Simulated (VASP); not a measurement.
Input:

```yaml
crystal:
  lattice:
    - [4.37752, 0.00000, 0.00000]
    - [0.00000, 3.09538, 0.00000]
    - [0.00000, 0.00000, 24.27764]
  atoms:
    - { symbol: Al, position: [0.96273, 0.00000, 0.65116] }
    - { symbol: Al, position: [0.50497, 0.50000, 0.59765] }
    - { symbol: Al, position: [0.00545, 0.00000, 0.53124] }
    - { symbol: Al, position: [0.50545, 0.50000, 0.46876] }
    - { symbol: Al, position: [0.00497, 0.00000, 0.40235] }
    - { symbol: Al, position: [0.46273, 0.50000, 0.34884] }
    - { symbol: N, position: [0.25894, 0.00000, 0.59596] }
    - { symbol: N, position: [0.76309, 0.50000, 0.65902] }
    - { symbol: N, position: [0.25481, 0.00000, 0.46788] }
    - { symbol: N, position: [0.75481, 0.50000, 0.53212] }
    - { symbol: N, position: [0.26309, 0.00000, 0.34098] }
    - { symbol: N, position: [0.75894, 0.50000, 0.40404] }
```

All values below come from PBEsol GGA, VASP's PBE PAW potentials (set 64) (plane waves; VASP). Settings: PREC = Normal, 450 eV cut-off, 5×7×1 Γ-centred mesh, Gaussian smearing of 0.050 eV, potentials Al N.

### Question
Estimate the energy per atom (σ→0).

### Answer

```yaml
energy per atom (σ→0): -7.463 eV/atom
```

The absolute energy has meaning only against runs of the same code, potentials and settings.

The cell is a thin slab with vacuum, built from AlN (zinc blende, a metastable form; wurtzite is the usual one): (110) face.
